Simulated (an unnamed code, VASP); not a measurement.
# Ti2CS2 (Ti2CS2 MXene monolayer): VASP beside the unnamed code, part 2 of 2

Wanted: the spread between two codes on one cell, functional and k mesh. Of the first pair: The structure shown is the start of the unnamed-code relaxation below; VASP solves that cell, so the two are compared at the walk's first step.

VASP 6.6.1 and the unnamed code.

So far: The structure; the unnamed code: relaxation, LDA.

## Step 3: VASP: single point, LDA, start cell, pair 1

Level of this step: LDA, zero-moment start; plane waves and PAW (S, Ti_sv, C) (VASP).

The same cell, functional (in two slightly different forms), mesh and smearing now go to VASP, with its own data sets.

Lines of VASP's logs that name or quote its potential files are left out.

Contents of INCAR:

```
SYSTEM = Ti2CS2
PREC = Accurate
ENCUT = 520
EDIFF = 1E-06
NELM = 200
ISMEAR = -1
SIGMA = 0.05
LREAL = .FALSE.
ALGO = Normal
GGA = PW92
NBANDS = 28
ISPIN = 2
MAGMOM = -0 -0 0 0 -0
LASPH = .TRUE.
LMAXMIX = 4
LORBIT = 11
LWAVE = .FALSE.
LCHARG = .FALSE.
ISIF = 2
LDIPOL = .TRUE.
IDIPOL = 3
DIPOL = 0.5 0.5 0.5
LVHAR = .TRUE.
GGA_COMPAT = .FALSE.
NELMDL = -8
KPAR = 2
```

Contents of POSCAR:

```
Ti2CS2
1.0
    3.1002400000      0.0000000000      0.0000000000
   -1.5501200000      2.6848870000      0.0000000000
    0.0000000000      0.0000000000     42.8084920000
S Ti C
2 2 1
Direct
    0.3333333333      0.6666666667      0.4309892533
    0.6666666667      0.3333333333      0.5690107467
    0.6666666667      0.3333333333      0.4714245482
    0.3333333333      0.6666666667      0.5285754518
    0.0000000000      0.0000000000      0.5000000000
```

Contents of KPOINTS:

```
Automatic mesh
0
Gamma
12 12 1
0 0 0
```

PAW data sets: S, Ti_sv and C (LDA family, release 64).

Started as:

```bash
$ mpirun -np 2 vasp_std
```

Numbers of over 12 decimals in the logs are rounded to 6 here.

The log of the run:

```text
[banner, memory and clock lines left out]
running    2 mpi-ranks, on    1 nodes
 distrk:  each k-point on    1 cores,    2 groups
 distr:  one band on    1 cores,    1 groups

 POSCAR found type information on POSCAR S TiC
 POSCAR found :  3 types and       5 ions
|                                                                             |
|               ----> ADVICE to this user running VASP <----                  |
|                                                                             |
|     You enforced a specific xc type in the INCAR file but a different       |
|     [... a line on the potential file left out ...]
|     I HOPE YOU KNOW WHAT YOU ARE DOING!                                     |
|                                                                             |

 LDA part: xc-table for (Slater(with rela. corr.)+PW92), standard interpolation
 POSCAR, INCAR and KPOINTS ok, starting setup
 FFT: planning ... GRIDC
 FFT: planning ... GRID_SOFT
 FFT: planning ... GRID
 WAVECAR not read
 entering main loop
       N       E                     dE             d eps       ncg     rms          rms(c)
DAV:   1     0.374863974657E+03    0.37486E+03   -0.18756E+04  2640   0.115E+03
DAV:   2     0.675248606463E+01   -0.36811E+03   -0.35978E+03  2716   0.326E+02
DAV:   3    -0.449963100805E+02   -0.51749E+02   -0.51028E+02  3336   0.115E+02
DAV:   4    -0.498857214455E+02   -0.48894E+01   -0.48713E+01  3316   0.311E+01
DAV:   5    -0.503466063686E+02   -0.46088E+00   -0.46079E+00  3012   0.707E+00
DAV:   6    -0.503548995622E+02   -0.82932E-02   -0.82930E-02  3156   0.137E+00
DAV:   7    -0.503552633118E+02   -0.36375E-03   -0.36375E-03  3124   0.221E-01
DAV:   8    -0.503552683134E+02   -0.50017E-05   -0.50014E-05  3252   0.321E-02    0.232E+01
DAV:   9    -0.440530809233E+02    0.63022E+01   -0.70242E+01  2860   0.578E+01    0.126E+01
DAV:  10    -0.430357790150E+02    0.10173E+01   -0.28122E+01  2920   0.388E+01    0.831E+00
DAV:  11    -0.418267928790E+02    0.12090E+01   -0.58434E+00  2880   0.162E+01    0.364E+00
DAV:  12    -0.418700760034E+02   -0.43283E-01   -0.91476E-01  2848   0.627E+00    0.236E+00
DAV:  13    -0.417810120666E+02    0.89064E-01   -0.38767E-01  2704   0.450E+00    0.704E-01
DAV:  14    -0.417814795906E+02   -0.46752E-03   -0.21704E-02  2800   0.103E+00    0.464E-01
[...]
DAV:  23    -0.417819258007E+02   -0.59397E-04   -0.19830E-06  1976   0.516E-03    0.371E-03
DAV:  24    -0.417819689482E+02   -0.43148E-04   -0.23485E-06  2028   0.719E-03    0.384E-03
DAV:  25    -0.417819936204E+02   -0.24672E-04   -0.70272E-07  1768   0.374E-03    0.316E-03
DAV:  26    -0.417820050434E+02   -0.11423E-04   -0.36767E-07  1612   0.269E-03    0.223E-03
DAV:  27    -0.417820116087E+02   -0.65652E-05   -0.13112E-07  1400   0.174E-03    0.976E-04
DAV:  28    -0.417820149713E+02   -0.33626E-05   -0.11507E-07  1512   0.137E-03    0.969E-04
DAV:  29    -0.417820176160E+02   -0.26447E-05   -0.83231E-08  1276   0.116E-03    0.591E-04
DAV:  30    -0.417820181595E+02   -0.54352E-06   -0.23462E-08  1172   0.631E-04
   1 F= -.41782018E+02 E0= -.41772688E+02  d E =-.186601E-01  mag=    -0.0000
```

Parts of OUTCAR (step 3):

```text
ion  position               nearest neighbor table
   1  0.333  0.667  0.431-   3 2.49   3 2.49   3 2.49
   2  0.667  0.333  0.569-   4 2.49   4 2.49   4 2.49
   3  0.667  0.333  0.471-   5 2.17   5 2.17   5 2.17   1 2.49   1 2.49   1 2.49
   4  0.333  0.667  0.529-   5 2.17   5 2.17   5 2.17   2 2.49   2 2.49   2 2.49
   5  0.000  0.000  0.500-   3 2.17   4 2.17   3 2.17   4 2.17   3 2.17   4 2.17

  LATTYP: Found a hexagonal cell.
 ALAT       =     3.1002400000
 C/A-ratio  =    13.8081219518

 Subroutine GETGRP returns: Found 12 space group operations
 (whereof 12 operations were pure point group operations)

The static configuration has the point symmetry D_3d.

 Found     19 irreducible k-points:

   k-points           NKPTS =     19   k-points in BZ     NKDIM =     19   number of bands    NBANDS=     28

   dimension x,y,z NGX =    24 NGY =   24 NGZ =  320
   dimension x,y,z NGXF=    48 NGYF=   48 NGZF=  640

   ENCUT  =  520.0 eV  38.22 Ry    6.18 a.u.   5.76  5.76 79.60*2*pi/ulx,y,z

   NELECT =      40.0000    total number of electrons

 k-points in reciprocal lattice and weights: Automatic mesh
   0.00000000  0.00000000  0.00000000       0.007
   0.08333333 -0.00000000  0.00000000       0.042
   0.16666667  0.00000000  0.00000000       0.042
   0.25000000  0.00000000  0.00000000       0.042
   0.33333333  0.00000000  0.00000000       0.042
   0.41666667 -0.00000000  0.00000000       0.042
   0.50000000  0.00000000  0.00000000       0.021
   0.08333333  0.08333333  0.00000000       0.042
   0.16666667  0.08333333  0.00000000       0.083
[...]
0.33333333  0.25000000  0.00000000       0.083
   0.33333333  0.33333333  0.00000000       0.014

 dipolmoment           0.000000      0.000000     -0.000000 electrons x Angstroem

 average (electrostatic) potential at core
       1 -94.9453       2 -94.9453       3 -84.2013       4 -84.2013       5 -61.6560

 E-fermi :  -3.4334

 spin component 1
 k-point     1 :       0.0000    0.0000    0.0000
  band No.  band energies     occupation
    ...
     14      -5.7802      1.00000
     15      -5.7802      1.00000
     16      -5.0964      1.00000
     17      -3.6224      0.97769
     18      -3.6224      0.97769
     19      -2.9905      0.00014
     20      -2.5676      0.00000
     21      -2.5676      0.00000
     22      -2.0066      0.00000
     23      -2.0066      0.00000
    ...

 k-point     2 :       0.0833   -0.0000    0.0000
  band No.  band energies     occupation
    ...
     14      -5.7488      1.00000
     15      -5.7275      1.00000
     16      -5.2044      1.00000
     17      -3.9074      0.99992
     18      -3.6271      0.97968
     19      -3.2396      0.02033
     20      -2.9026      0.00002
     21      -2.9000      0.00002
     22      -2.0224      0.00000
     23      -1.8979      0.00000
    ...

 k-point     3 :       0.1667    0.0000    0.0000
  band No.  band energies     occupation
    ...
     15      -5.6899      1.00000
     16      -5.5356      1.00000
     17      -4.5569      1.00000
     18      -4.3150      1.00000
     19      -3.7457      0.99807
     20      -3.2667      0.03443
     21      -3.1663      0.00477
     22      -2.0688      0.00000
     23      -1.8666      0.00000
     24      -1.2059      0.00000
    ...

 k-point     4 :       0.2500    0.0000    0.0000
  band No.  band energies     occupation
    ...
     17      -5.5660      1.00000
     18      -4.8381      1.00000
     19      -3.9784      0.99998
     20      -3.6556      0.98839
     21      -3.4627      0.64274
     22      -1.8527      0.00000
     23      -1.6640      0.00000
     24      -1.1995      0.00000
     25      -0.9000      0.00000
     26      -0.5953      0.00000
    ...

 k-point     5 :       0.3333    0.0000    0.0000
  band No.  band energies     occupation
    ...
     17      -5.7841      1.00000
     18      -5.0518      1.00000
     19      -4.1509      1.00000
     20      -4.0865      1.00000
     21      -3.5739      0.94329
     22      -1.5999      0.00000
     23      -1.2899      0.00000
     24      -1.0273      0.00000
     25      -0.6837      0.00000
     26      -0.6156      0.00000
    ...

 k-point     6 :       0.4167   -0.0000    0.0000
  band No.  band energies     occupation
    ...
     17      -5.8989      1.00000
     18      -5.1677      1.00000
     19      -4.3308      1.00000
     20      -4.2704      1.00000
     21      -3.5953      0.96230
     22      -1.5221      0.00000
     23      -0.9335      0.00000
     24      -0.6303      0.00000
     25      -0.5927      0.00000
     26      -0.3799      0.00000
    ...

  Total       -2.0507290     -2.0507296     -8.8295657      0.0000000      0.0000000      0.0000000
  in kB       -9.2207787     -9.2207815    -39.7007462      0.0000000      0.0000000      0.0000000
  external PRESSURE =     -19.3807688 kB  Pullay stress =       0.0000000 kB

  energy-cutoff  :      520.00
  volume of cell :      356.33
      direct lattice vectors                 reciprocal lattice vectors
     3.100240000  0.000000000  0.000000000     0.322555673  0.186227577  0.000000000
    -1.550120000  2.684887000  0.000000000     0.000000000  0.372455154  0.000000000
     0.000000000  0.000000000 42.808492000     0.000000000  0.000000000  0.023359851

 POSITION                                       TOTAL-FORCE (eV/Angst)
 -----------------------------------------------------------------------------------
     -0.00000      1.78992     18.45000        -0.000000     -0.000000      1.861918
      1.55012      0.89496     24.35849         0.000000      0.000000     -1.861918
      1.55012      0.89496     20.18097        -0.000000     -0.000000     -0.899152
     -0.00000      1.78992     22.62752        -0.000000      0.000000      0.899152
      0.00000      0.00000     21.40425        -0.000000     -0.000000     -0.000000
 -----------------------------------------------------------------------------------
    total drift:                               -0.000000      0.000000     -0.000000

  FREE ENERGIE OF THE ION-ELECTRON SYSTEM (eV)
  ---------------------------------------------------
  free  energy   TOTEN  =       -41.7820181595 eV

  energy  without entropy=      -41.7633580695  energy(sigma->0) =      -41.77268811

 vacuum level on the upper side and lower side of the slab         2.678         2.678

 total charge
# of ion       s       p       d       tot
------------------------------------------
    1        1.374   2.272   0.000   3.646
    2        1.374   2.272   0.000   3.646
    3        2.192   6.212   1.937  10.341
    4        2.192   6.212   1.937  10.341
    5        0.882   1.503   0.000   2.385
--------------------------------------------------
tot          8.013  18.471   3.874  30.358

 magnetization (x)
# of ion       s       p       d       tot
------------------------------------------
    1       -0.000   0.000   0.000   0.000
    2       -0.000   0.000   0.000   0.000
    3       -0.000   0.000  -0.000  -0.000
    4       -0.000   0.000  -0.000  -0.000
    5       -0.000   0.000   0.000   0.000
--------------------------------------------------
tot         -0.000   0.000  -0.000   0.000

[... 1 further part left out ...]
```

This run allows spin, but its moments start at zero, where symmetry between the spins tends to hold them, although Ti can carry a moment.

## Step 4: Differences

Known differences besides the potentials themselves: the unnamed code cuts the interaction across the vacuum, VASP repeats the sheet with a dipole correction (LDIPOL); the cutoff is 420 eV in the unnamed code and 520 eV in VASP; VASP's log shows a relativistic correction to its local exchange, the unnamed code's none. Total energies have different zeros and are not compared.

Forces (eV/Å; atoms numbered as in POSCAR):

```csv
atom,"unnamed code x, y, z","VASP x, y, z"
S1,"0.000, 0.000, 1.865","0.000, 0.000, 1.862"
S2,"0.000, 0.000, -1.865","0.000, 0.000, -1.862"
Ti3,"0.000, 0.000, -0.874","0.000, 0.000, -0.899"
Ti4,"0.000, 0.000, 0.874","0.000, 0.000, 0.899"
C5,"0.000, 0.000, 0.000","0.000, 0.000, 0.000"
```

The forces differ by 9.4 meV/Å r.m.s., which is 1.2 % of the r.m.s. force of 0.755 eV/Å (both taken over all components). Moments aren't recorded for both runs of this pair, so they may hold unlike magnetic states. Where the cell holds vacuum, a pressure given here is an average over it and none of the material.

## Step 5: unnamed code: relaxation, LDA

This run makes the geometry at which the two programs are then compared.

The structure compared here is the end of the unnamed-code relaxation.

This is the run of step 2 again, met here at its other cell.

## Step 6: VASP: single point, LDA, relaxed cell, pair 2

The same cell, functional (in two slightly different forms), mesh and smearing now go to VASP, with its own data sets.

INCAR is that of step 3.

Contents of POSCAR:

```
Ti2CS2
1.0
    3.1245878890      0.0000000000      0.0000000000
   -1.5622939445      2.7059724882      0.0000000000
    0.0000000000      0.0000000000     42.8084920186
S Ti C
2 2 1
Direct
    0.3333333333      0.6666666667      0.4362135887
    0.6666666667      0.3333333333      0.5637864113
    0.6666666667      0.3333333333      0.4721021395
    0.3333333333      0.6666666667      0.5278978605
    0.0000000000      0.0000000000      0.5000000000
```

KPOINTS is that of step 3.

Started as:

```bash
$ mpirun -np 2 vasp_std
```

The log of the run:

```text
[banner, memory and clock lines left out]
running    2 mpi-ranks, on    1 nodes
[...]
[... a notice as in an earlier step ...]

 LDA part: xc-table for (Slater(with rela. corr.)+PW92), standard interpolation
 POSCAR, INCAR and KPOINTS ok, starting setup
[...]
entering main loop
       N       E                     dE             d eps       ncg     rms          rms(c)
DAV:   1     0.379390457773E+03    0.37939E+03   -0.18761E+04  2648   0.115E+03
DAV:   2     0.726710783876E+01   -0.37212E+03   -0.36337E+03  2696   0.324E+02
DAV:   3    -0.452749223208E+02   -0.52542E+02   -0.51801E+02  3388   0.115E+02
DAV:   4    -0.502870756533E+02   -0.50122E+01   -0.49946E+01  3256   0.310E+01
[...]
DAV:  26    -0.421824522207E+02   -0.12757E-04   -0.15854E-07  1412   0.192E-03    0.162E-03
DAV:  27    -0.421824632348E+02   -0.11014E-04   -0.49871E-07  1636   0.224E-03    0.986E-04
DAV:  28    -0.421824635918E+02   -0.35696E-06   -0.24774E-08  1228   0.972E-04
   1 F= -.42182464E+02 E0= -.42178957E+02  d E =-.701408E-02  mag=    -0.0000
```

OUTCAR, selected parts (step 6):

```text
  Total        0.0314991      0.0314991      0.0103351     -0.0000000     -0.0000000      0.0000000
  in kB        0.1394319      0.1394319      0.0457485     -0.0000000     -0.0000000      0.0000000
  external PRESSURE =       0.1082041 kB  Pullay stress =       0.0000000 kB

 POSITION                                       TOTAL-FORCE (eV/Angst)
 -----------------------------------------------------------------------------------
     -0.00000      1.80398     18.67365         0.000000      0.000000      0.000775
      1.56229      0.90199     24.13485         0.000000      0.000000     -0.000775
      1.56229      0.90199     20.20998         0.000000     -0.000000     -0.018759
     -0.00000      1.80398     22.59851        -0.000000      0.000000      0.018759
      0.00000      0.00000     21.40425         0.000000      0.000000      0.000000
 -----------------------------------------------------------------------------------
    total drift:                                0.000000      0.000000     -0.000000

  FREE ENERGIE OF THE ION-ELECTRON SYSTEM (eV)
  ---------------------------------------------------
  free  energy   TOTEN  =       -42.1824635918 eV

  energy  without entropy=      -42.1754495126  energy(sigma->0) =      -42.17895655

 magnetization (x)
# of ion       s       p       d       tot
------------------------------------------
    1        0.000  -0.000   0.000  -0.000
    2        0.000  -0.000   0.000  -0.000
    3       -0.000   0.000  -0.000  -0.000
    4       -0.000   0.000  -0.000  -0.000
    5        0.000   0.000   0.000   0.000
--------------------------------------------------
tot         -0.000   0.000  -0.000  -0.000

[... 1 part as in an earlier step ...]

[... 2 further parts left out ...]
[key lines of the parts left out:]
E-fermi :  -3.6736
```

## Step 7: Comparison

The largest component of a force difference here is 17 meV/Å. Where the cell holds vacuum, a pressure given here is an average over it and none of the material.

## Step 8: Summary of results

```yaml
r_m_s_force_difference_single_point_lda_start_cell_pair_1: 1.2 % of the r.m.s. force
r_m_s_force_difference_single_point_lda_relaxed_cell_pair_2: 6.4 meV/Å
```

The r.m.s. force difference is 6.4 meV/Å (single point, LDA, relaxed cell, pair 2), within the 12 meV/Å picked in this series as the mark of a large difference. Such differences can come from data sets, numerical settings and the points named under the comparisons, not from the functional's error against experiment.

[Lines on the potential files, build, host, timing and source positions are cut from VASP's logs without a mark.]

[Logs are printed without paths, hosts, clocks, repeated set-up lines and the standing remarks that a program may print on its own settings, such as how far it seeks lower states.]

[Hosts, paths, dates, database ids (printed as entryN), source tags and the programs' standing remarks are cut or masked in the printed files.]

[VASP runs that did not converge can be left out without a line of their own.]
